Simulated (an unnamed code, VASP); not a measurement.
**Cross-check of BN between VASP and the unnamed code**

One calculation is typed for both programs; each brings its own data sets and cutoff. How far apart do they land? The cell is generated by rule, not measured, and may not be a known phase. The cell is taken from a series of runs on this material, whose earlier steps may have relaxed or scaled it; both programs get it as it stands.

Method: plane waves, with VASP 6.6.1 beside it; zone-centre phonons at PBEsol and relaxation of cell and atoms at PBEsol, in the unnamed code.

The structure was built from a prototype and need not be the compound's stable phase.

### Step 1. The structure

Symmetry: Pm-3m, No. 221, cubic system. The conventional cell has a = 2.300 Å, b = 2.300 Å, c = 2.300 Å, α = 90.00°, β = 90.00°, γ = 90.00°. B has 8 N at 1.99 Å nearest. N has 8 B at 1.99 Å nearest. Farther neighbours and most contacts between anions are not listed.

Coordinates:

```cif
data_structure
_symmetry_space_group_name_H-M 'P 1'
_symmetry_Int_Tables_number 1
_cell_length_a 2.3002
_cell_length_b 2.3002
_cell_length_c 2.3002
_cell_angle_alpha 90.000
_cell_angle_beta 90.000
_cell_angle_gamma 90.000
_cell_volume 12.17
loop_
_atom_site_label
_atom_site_type_symbol
_atom_site_fract_x
_atom_site_fract_y
_atom_site_fract_z
_atom_site_occupancy
B1 B 0.00000 0.00000 0.00000 1
N2 N 0.50000 0.50000 0.50000 1
```

### Step 2. VASP: zone-centre phonons, PBEsol

Second derivatives magnify differences that forces hide, and they need a tight electronic threshold.

Lines of VASP's logs that name or quote its potential files are left out.

The input, INCAR:

```
SYSTEM = BN
PREC = Accurate
ENCUT = 600
EDIFF = 1E-08
NELM = 120
ISMEAR = 1
SIGMA = 0.2
LREAL = .FALSE.
ALGO = Normal
GGA = PS
NBANDS = 10
LORBIT = 11
LWAVE = .FALSE.
LCHARG = .FALSE.
ISIF = 2
IBRION = 8
LASPH = .TRUE.
GGA_COMPAT = .FALSE.
KPAR = 2
```

The input, POSCAR:

```
BN
1.0
    2.3002356086      0.0000000000      0.0000000000
    0.0000000000      2.3002356086      0.0000000000
    0.0000000000      0.0000000000      2.3002356086
B N
1 1
Direct
    0.0000000000      0.0000000000      0.0000000000
    0.5000000000      0.5000000000      0.5000000000
```

The input, KPOINTS:

```
Automatic mesh
0
Gamma
20 20 20
0 0 0
```

PAW data sets: B and N (PBE family, release 64).

On the command line:

```sh
mpirun -np 2 vasp_std
```

Numbers of over 12 decimals in the logs are rounded to 6 here.

Output:

```text
[banner, memory and clock lines left out]
running    2 mpi-ranks, on    1 nodes
 distrk:  each k-point on    1 cores,    2 groups
 distr:  one band on    1 cores,    1 groups

 POSCAR found type information on POSCAR B N
 POSCAR found :  2 types and       2 ions
|                                                                             |
|               ----> ADVICE to this user running VASP <----                  |
|                                                                             |
|     You enforced a specific xc type in the INCAR file but a different       |
|     [... a line on the potential file left out ...]
|     I HOPE YOU KNOW WHAT YOU ARE DOING!                                     |
|                                                                             |

 LDA part: xc-table for (Slater+PW92), standard interpolation
 POSCAR, INCAR and KPOINTS ok, starting setup
 FFT: planning ... GRIDC
 FFT: planning ... GRID_SOFT
 FFT: planning ... GRID
 WAVECAR not read
 entering main loop
       N       E                     dE             d eps       ncg     rms          rms(c)
DAV:   1     0.147673089609E+02    0.14767E+02   -0.53309E+03  5808   0.886E+02
DAV:   2    -0.108217719695E+02   -0.25589E+02   -0.24339E+02  7532   0.166E+02
DAV:   3    -0.114557633647E+02   -0.63399E+00   -0.62593E+00  6570   0.221E+01
DAV:   4    -0.114569058779E+02   -0.11425E-02   -0.11418E-02  6378   0.952E-01
DAV:   5    -0.114569066796E+02   -0.80165E-06   -0.80056E-06  6458   0.273E-02    0.474E+00
DAV:   6    -0.110737401161E+02    0.38317E+00   -0.39464E+00  6310   0.967E+00    0.227E+00
DAV:   7    -0.110211545966E+02    0.52586E-01   -0.27662E-01  6220   0.331E+00    0.113E+00
DAV:   8    -0.110204781497E+02    0.67645E-03   -0.18713E-02  6200   0.120E+00    0.355E-01
DAV:   9    -0.110194974412E+02    0.98071E-03   -0.32172E-03  6406   0.350E-01    0.679E-02
DAV:  10    -0.110194889519E+02    0.84892E-05   -0.81389E-05  6254   0.847E-02    0.826E-03
DAV:  11    -0.110194875181E+02    0.14339E-05   -0.83480E-06  6468   0.149E-02    0.278E-03
DAV:  12    -0.110194875428E+02   -0.24795E-07   -0.22022E-07  6284   0.437E-03    0.106E-03
DAV:  13    -0.110194875295E+02    0.13329E-07   -0.57906E-09  3826   0.548E-04    0.283E-04
DAV:  14    -0.110194875257E+02    0.37874E-08   -0.18770E-09  3618   0.261E-04
   1 F= -.11019488E+02 E0= -.11019425E+02  d E =-.186295E-03
 Linear response reoptimize wavefunctions to high precision
DAV:   1    -0.110194875250E+02    0.77546E-09   -0.78209E-11  3794   0.130E-04
DAV:   2    -0.110194875249E+02    0.98908E-11   -0.20883E-12  3546   0.177E-05
 Linear response DOF=           2
 Linear response progress:
  Degree of freedom:   1/  2
       N       E                     dE             d eps       ncg     rms          rms(c)
RMM:   1    -0.279402215668E-01   -0.27940E-01    0.90018E-03 30647   0.111E+00
RMM:   2    -0.286659377211E-01   -0.72572E-03   -0.28892E-04 22676   0.166E-01    0.654E-02
RMM:   3    -0.286906722181E-01   -0.24734E-04   -0.70351E-06 23903   0.203E-02    0.394E-02
RMM:   4    -0.287655126087E-01   -0.74840E-04   -0.73033E-06 24060   0.215E-02    0.469E-03
RMM:   5    -0.287557664075E-01    0.97462E-05   -0.20262E-07 24304   0.369E-03    0.732E-04
RMM:   6    -0.287540654792E-01    0.17009E-05   -0.31250E-09 24612   0.414E-04    0.399E-04
RMM:   7    -0.287524532112E-01    0.16123E-05   -0.91271E-09 24365   0.283E-04    0.456E-05
RMM:   8    -0.287525478601E-01   -0.94649E-07   -0.71697E-10 24795   0.589E-05    0.273E-05
RMM:   9    -0.287525550462E-01   -0.71861E-08   -0.10015E-09 24671   0.484E-05    0.107E-06
 first order change of Fermi-energy   0.15048E-02
 force on displaced ion       1 direction 1 :  13.466   0.000  -0.000
 Linear response progress:
  Degree of freedom:   2/  2
       N       E                     dE             d eps       ncg     rms          rms(c)
RMM:   1    -0.207324830189E+00   -0.20732E+00    0.13799E-01 28709   0.303E+00
RMM:   2    -0.211611767351E+00   -0.42869E-02   -0.13538E-03 22264   0.398E-01    0.104E-01
RMM:   3    -0.212278888987E+00   -0.66712E-03   -0.82187E-05 21574   0.708E-02    0.591E-02
RMM:   4    -0.213095109939E+00   -0.81622E-03   -0.60569E-05 22102   0.573E-02    0.167E-02
RMM:   5    -0.213136377390E+00   -0.41267E-04   -0.15824E-06 23834   0.124E-02    0.144E-03
RMM:   6    -0.213141872172E+00   -0.54948E-05    0.26565E-08 23864   0.955E-04    0.731E-04
RMM:   7    -0.213147861164E+00   -0.59890E-05   -0.24157E-08 22733   0.656E-04    0.197E-04
RMM:   8    -0.213148412229E+00   -0.55107E-06   -0.77833E-09 24856   0.239E-04    0.377E-05
RMM:   9    -0.213148075302E+00    0.33693E-06   -0.10389E-08 25046   0.125E-04    0.274E-06
RMM:  10    -0.213148084559E+00   -0.92564E-08   -0.10154E-08 22494   0.110E-04    0.304E-07
 first order change of Fermi-energy  -0.14407E-02
 force on displaced ion       2 direction 1 :  13.468   0.000  -0.000
 Linear response finished
```

Hardware: 2 MPI ranks of Intel Xeon Platinum 8375C at 2.90GHz (Ice Lake), shared host.

From OUTCAR (step 2):

```text
ion  position               nearest neighbor table
   1  0.000  0.000  0.000-
   2  0.500  0.500  0.500-

  LATTYP: Found a simple cubic cell.
 ALAT       =     2.3002356086

 Subroutine GETGRP returns: Found 48 space group operations
 (whereof 48 operations were pure point group operations)

The static configuration has the point symmetry O_h .

 Found    286 irreducible k-points:

   k-points           NKPTS =    286   k-points in BZ     NKDIM =    286   number of bands    NBANDS=     10

   dimension x,y,z NGX =    18 NGY =   18 NGZ =   18
   dimension x,y,z NGXF=    36 NGYF=   36 NGZF=   36

   ENCUT  =  600.0 eV  44.10 Ry    6.64 a.u.   4.59  4.59  4.59*2*pi/ulx,y,z

   NELECT =       8.0000    total number of electrons

 k-points in reciprocal lattice and weights: Automatic mesh
   0.00000000  0.00000000  0.00000000       0.000
   0.05000000  0.00000000  0.00000000       0.001
   0.10000000  0.00000000  0.00000000       0.001
   0.15000000  0.00000000  0.00000000       0.001
   0.20000000  0.00000000  0.00000000       0.001
   0.25000000  0.00000000  0.00000000       0.001
   0.30000000  0.00000000  0.00000000       0.001
   0.35000000  0.00000000  0.00000000       0.001
   0.40000000  0.00000000  0.00000000       0.001
[...]
0.50000000  0.50000000  0.45000000       0.001
   0.50000000  0.50000000  0.50000000       0.000

 average (electrostatic) potential at core
       1 -25.9963       2 -60.6026

  Total       -0.0090278     -0.0090278     -0.0090278      0.0000000      0.0000000     -0.0000000
  in kB       -1.1884303     -1.1884303     -1.1884303      0.0000000      0.0000000     -0.0000000
  external PRESSURE =      -1.1884303 kB  Pullay stress =       0.0000000 kB

  energy-cutoff  :      600.00
  volume of cell :       12.17
      direct lattice vectors                 reciprocal lattice vectors
     2.300235609  0.000000000  0.000000000     0.434738075  0.000000000  0.000000000
     0.000000000  2.300235609  0.000000000     0.000000000  0.434738075  0.000000000
     0.000000000  0.000000000  2.300235609     0.000000000  0.000000000  0.434738075

 POSITION                                       TOTAL-FORCE (eV/Angst)
 -----------------------------------------------------------------------------------
      0.00000      0.00000      0.00000         0.000000      0.000000      0.000000
      1.15012      1.15012      1.15012         0.000000      0.000000      0.000000
 -----------------------------------------------------------------------------------
    total drift:                                0.000000     -0.000000      0.000000

 Eigenvectors and eigenvalues of the dynamical matrix
 ----------------------------------------------------

   1 f  =    0.000851 THz     0.005349 2PiTHz    0.028395 cm-1     0.003521 meV
             X         Y         Z           dx          dy          dz
      0.000000  0.000000  0.000000    -0.000000    0.414025   -0.514136
      1.150118  1.150118  1.150118     0.000000    0.471131   -0.585049

   2 f  =    0.000851 THz     0.005349 2PiTHz    0.028395 cm-1     0.003521 meV
             X         Y         Z           dx          dy          dz
      0.000000  0.000000  0.000000     0.660116   -0.000000    0.000000
      1.150118  1.150118  1.150118     0.751164    0.000000    0.000000

   3 f  =    0.000851 THz     0.005349 2PiTHz    0.028395 cm-1     0.003521 meV
             X         Y         Z           dx          dy          dz
      0.000000  0.000000  0.000000     0.000000   -0.514136   -0.414025
      1.150118  1.150118  1.150118    -0.000000   -0.585049   -0.471131

   4 f/i=   23.227781 THz   145.944455 2PiTHz  774.795389 cm-1    96.062342 meV
             X         Y         Z           dx          dy          dz
      0.000000  0.000000  0.000000    -0.000000   -0.531153   -0.531153
      1.150118  1.150118  1.150118    -0.000000    0.466772    0.466772

   5 f/i=   23.227781 THz   145.944455 2PiTHz  774.795389 cm-1    96.062342 meV
             X         Y         Z           dx          dy          dz
      0.000000  0.000000  0.000000    -0.751164    0.000000   -0.000000
      1.150118  1.150118  1.150118     0.660116   -0.000000    0.000000

   6 f/i=   23.227781 THz   145.944455 2PiTHz  774.795389 cm-1    96.062342 meV
             X         Y         Z           dx          dy          dz
      0.000000  0.000000  0.000000     0.000000    0.531153   -0.531153
      1.150118  1.150118  1.150118     0.000000   -0.466772    0.466772

 ELASTIC MODULI CONTR FROM IONIC RELAXATION (kBar)
 Direction    XX          YY          ZZ          XY          YZ          ZX
 --------------------------------------------------------------------------------
 XX           0.0000      0.0000      0.0000      0.0000      0.0000      0.0000
 YY           0.0000      0.0000      0.0000      0.0000      0.0000      0.0000
 ZZ           0.0000      0.0000      0.0000      0.0000      0.0000      0.0000
 XY           0.0000      0.0000      0.0000      0.0000      0.0000      0.0000
 YZ           0.0000      0.0000      0.0000      0.0000      0.0000      0.0000
 ZX           0.0000      0.0000      0.0000      0.0000      0.0000      0.0000
 --------------------------------------------------------------------------------
```

Energies printed during the response cycles are not total energies of the cell. The PAW data sets were made with PBE, which is usual practice but a small mismatch for other functionals.

### Step 3. The unnamed code: zone-centre phonons, PBEsol

The unnamed code runs on its PAW soft_1 files.

The same cell, functional, mesh and smearing now go to the unnamed code, which takes its cutoff from its data sets.

The input, input.yaml:

```yaml
crystal:
  lattice:
    - [2.3002356086, 0.0, 0.0]
    - [0.0, 2.3002356086, 0.0]
    - [0.0, 0.0, 2.3002356086]
  atoms:
    - { symbol: B, position: [0.0, 0.0, 0.0] }
    - { symbol: "N", position: [0.5, 0.5, 0.5] }
kpoints:
  mp_grid: { grid: [20, 20, 20] }
hamiltonian:
  xc: pbesol
  pseudopotentials: { kind: paw, paw: { folder: soft_1 }, xc_functional: pbe }
scf:
  occupations: { method: methfessel_paxton, width: 0.2 }
output:
  eigenvalues: true
phonons:
  method: dfpt
```

On the command line:

```sh
dft run input.yaml --threads 4 --pin off --max-ram 10240MiB --backend cpu --events-out ev --progress --plain --runs-dir out
```

Output:

```text
Engine: dft, x86_64-unknown-linux-gnu
Pseudopotentials: kind: paw
Pseudopotential: B, paw, valence charge 3, recommended cutoff 420 eV (normal), soft_1/B.paw
Pseudopotential: N, paw, valence charge 5, recommended cutoff 420 eV (normal), soft_1/N.paw
Functional definition: PBEsol
  exchange = pbesol_x
  correlation = pbesol_c
Crystal: 2 atoms, lattice volume = 12.171 Å³
Basis set: ecut = 420 eV, 251 PW (Γ), exchange–correlation on 32×32×32 points (8 copies of the dense FFT grid, shifted against one another)
Bands: 8, of which v1, the nominal top of the filled ones, is band 4 counted from 1 (3 counted from 0)
Symmetry: 48 space group operations
k-points: 726 of 8000 (irreducible under 8 space group operations, time reversal used)
Non-local potential: B, projectors of the file, l = 0: 2, l = 1: 2, l = 2: 1
Non-local potential: N, projectors of the file, l = 0: 2, l = 1: 2, l = 2: 1
PAW form: soft (Blöchl's): semilocal exchange-correlation on the pseudo side does not see the compensation charge
PAW frozen core: B, regenerated for the run's functional, and the local potential with it (the file was generated under x = pbe(κ = 0.804, μ = 0.219515), c = pbe(β = 0.066725))
PAW frozen core: N, regenerated for the run's functional, and the local potential with it (the file was generated under x = pbe(κ = 0.804, μ = 0.219515), c = pbe(β = 0.066725))
PAW one-centre angular grid: B, 110 points (default); XC on 64 Gauss nodes
PAW one-centre angular grid: N, 110 points (default); XC on 64 Gauss nodes
Initial density: superposition of atomic densities (chi_scale 0.1, normalization cell, long waves kept (reshape's long-wave potential 0.00 eV rms))
Initial wavefunctions: pseudopotential atomic-orbital guess
Functional: x = pbesol(κ = 0.804, μ = 0.123457), c = pbesol(β = 0.046)
SCF iter   1: F=—  HF=-526.609650 eV  |F-HF|=—  |Δ(HF+E_count)|=         —  Δρ=6.68e-2  dr2=5.85e-1  ethr=3.10e-3  ⟨swp⟩=4.1  Hψ=33039  notcnv=0
preconditioner: auto → none  [metal: Δε(μ)=0.009 eV  Ē_g=14.530 eV  σ=0.200 eV  W_gap=0.04  n_scr=0 (ndim 8)  ℏωp=30.1 eV  f_vac=0.000  D(μ)=0.66/eV (n_scr^D=6)]
SCF iter   2: F=—  HF=-526.520524 eV  |F-HF|=—  |Δ(HF+E_count)|=   8.91e-2  S|Δr|=    0.00e0  Δρ=3.12e-2  dr2=1.26e-1  ethr=3.10e-3  ⟨swp⟩=1.9  Hψ=12915  notcnv=0
SCF iter   3: F=—  HF=-526.498100 eV  |F-HF|=—  |Δ(HF+E_count)|=   2.24e-2  S|Δr|=    0.00e0  Δρ=1.63e-3  dr2=7.42e-5  ethr=1.58e-3  ⟨swp⟩=2.0  Hψ=8052  notcnv=0
SCF iter   4: F=—  HF=-526.498021 eV  |F-HF|=—  |Δ(HF+E_count)|=   7.90e-5  S|Δr|=    0.00e0  Δρ=2.97e-4  dr2=1.03e-5  ethr=9.28e-7  ⟨swp⟩=2.2  Hψ=8910  notcnv=0
SCF iter   5: F=—  HF=-526.498019 eV  |F-HF|=—  |Δ(HF+E_count)|=   2.00e-6  S|Δr|=    0.00e0  Δρ=2.40e-5  dr2=3.21e-8  ethr=1.28e-7  ⟨swp⟩=1.1  Hψ=5997  notcnv=0
SCF iter   6: F=—  HF=-526.498019 eV  |F-HF|=—  |Δ(HF+E_count)|=   7.77e-8  S|Δr|=    0.00e0  Δρ=2.12e-6  dr2=2.86e-10  ethr=4.01e-10  ⟨swp⟩=2.1  Hψ=7717  notcnv=0
SCF iter   7: F=—  HF=-526.498019 eV  |F-HF|=—  |Δ(HF+E_count)|=  4.24e-11  S|Δr|=    0.00e0  Δρ=4.29e-7  dr2=1.46e-11  ethr=1.00e-12  ⟨swp⟩=5.0  Hψ=19830  notcnv=0
SCF iter   8: F=-526.498019 eV  HF=-526.498019 eV  |F-HF|=0.00e0  |Δ(HF+E_count)|=  3.75e-12  S|Δr|=    0.00e0  Δρ=4.24e-8  dr2=1.44e-13  ethr=1.00e-12  ⟨swp⟩=4.0  Hψ=17583  notcnv=0
SCF 1 converged in 8 iterations: F = -526.498019 eV  dr2 = 1.44e-13
  greatest PAW one-centre occupation: 0.837 electrons in one spin orbital (limit 2), on the N atom at site 1 (counted from 0), in its partial waves of l = 0
DFPT response loops at Γ: preconditioner auto → Kerker (q_TF=auto, 2.544 Å⁻¹) (partly filled bands, converged f_vac=0.000); β = 1.00, the filter's whole step (`scf.mixing.beta` (0.50) is not read by the response loops under this deck's `scf.mixing.preconditioner`; to damp them name `kerker` or `kerker_dos`, under which they read `scf.mixing.beta`, and type it under 1.00, their step now; both keys bind the ground state too); Broyden in place of MSR1
SCF converged after 8 iterations
Stability not checked: this state was not tested for a lower state beside it, because cold or Methfessel-Paxton smearing, or corrected tetrahedra, fill the levels in a way that the test cannot read (fill_not_monotonic; see scf.lower_state_search)
Free energy (F): -526.498019 eV
Harris-Foulkes:  -526.498019 eV  (|F-HF|=0.00e0)
Internal energy: -526.497847 eV  (E = F + TS)
E sigma→0 (E₀):  -526.497976 eV
Entropy (-TS):   -0.000172 eV (-0.086 meV/atom)
Fermi energy:    12.956742 eV
--- Per-component energies (eV) ---
  E_band       = 38.606060
  E_kinetic    = 169.848752
  E_local      = -111.832988  (includes V_loc(G=0)·N_el)
  E_nonlocal   = 45.426127
  E_hartree    = 34.046824
  E_xc         = -90.129669
  E_vxc        = -111.774584  (∫ρ·V_xc dr)
  E_paw        = -196.648986  (= ΣΔE_a)
  E_vpaw       = -21.155629  (= ΣTr[D̂ρ^β])
  E_aug_tail   = 0.000736  (compensation charges beyond the density's cutoff)
  E_ewald      = -377.251454
  E_core_change = 0.042810  (= ΣΔE_core)
  E_smearing   = -0.000172  (= −TS)
  E_closure    = -0.000000  (closes the sum)
  Σ components = -526.498019   (vs F -526.498019, Δ=0.00e0)
--- Band table (eV; the first three rows and the last of 726) ---
  k-point 0: bands = ["-8.4756", "10.8211", "10.8211", "10.8211", "14.9060", "24.3173", "24.3173", "24.3173"]
  k-point 1: bands = ["-8.4211", "10.3846", "10.8675", "10.8675", "15.1024", "23.9048", "24.2366", "24.2366"]
  k-point 2: bands = ["-8.2581", "9.3178", "11.0052", "11.0052", "15.5027", "23.4182", "23.9973", "23.9973"]
  k-point 725: bands = ["2.1172", "7.9019", "7.9019", "7.9019", "11.4786", "11.4786", "11.4786", "16.4079"]
--- Phonons (Γ-DFPT): 2 representative perturbations + reference, on 726 of 8000 k-points (Σ response iterations 6) ---
  k mesh reduced under 8 symmetry operations, with k and −k counted as one. Each operation leaves every solved perturbation unchanged. A smaller set is not used because it would not reduce the number of displacements times k-points to solve
  ASR residual: 1.747e-5 → 0.000e0 eV/Å²; symmetrization residual: 1.779e-7 eV/Å²
  ASR residual per site (eV/Å²): 1.75e-5 4.94e-6
  Γ frequencies (cm⁻¹): -777.02 -777.02 -777.02 0.00 0.00 0.00
  non-analytic LO–TO correction: not included (Born effective charges unavailable; polar crystals: no LO–TO splitting at Γ)
```

The job ended after 3.9 s (4 threads of Intel Xeon Platinum 8375C at 2.90GHz (Ice Lake), shared host; peak memory 0.56 GiB).

### Step 4. Side by side

Known differences besides the PAW data sets themselves: the cutoff is 420 eV in the unnamed code and 600 eV in VASP; the unnamed code makes its cores anew for this functional, VASP keeps those of its PBE data sets. Total energies have different zeros and are not compared.

The two programs side by side:

| quantity | unnamed code | VASP | difference |
| --- | --- | --- | --- |
| mode 1 to 3 (cm⁻¹) | -777.0 | -774.8 | +0.29 % |

(Part 1 of 2 ends here.)

[Lines on the potential files, build, host, timing and source positions are cut from VASP's logs without a mark.]

[Logs are printed without paths, hosts, clocks, repeated set-up lines and the standing remarks that a program may print on its own settings, such as how far it seeks lower states.]

[Hosts, paths, dates, database ids (printed as entryN), source tags and the programs' standing remarks are cut or masked in the printed files.]
